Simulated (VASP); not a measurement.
Data:

```xyz
3
Lattice="1.8513 -3.2065 0.0000 1.8513 3.2065 0.0000 0.0000 0.0000 5.9670" Properties=species:S:1:pos:R:3 pbc="T T T"
Hf     0.0000     0.0000     0.0000
S      1.8513     1.0689     1.4917
S      1.8513    -1.0689     4.4752
```

Method: PBE GGA with D3 dispersion (zero damping), VASP's PBE PAW potentials (set 64) (plane waves; VASP). Run with 400 eV cut-off, 6×6×4 Γ-centred mesh, Gaussian smearing of 0.050 eV, potentials Hf_pv S.

**Question.** Give the stress tensor in GPa (positive for a compressed cell).

**Answer.** 
```
-6.53   0.00   0.00
 0.00  -6.53   0.00
 0.00   0.00  -5.99
```
The pressure is its mean diagonal, -6.35 GPa.

The compound is HfS2 in the 1T layered structure. The cell was not relaxed at this level. The run is one of a series of settings (IVDW = 11 against the base run), some of them coarse on purpose.
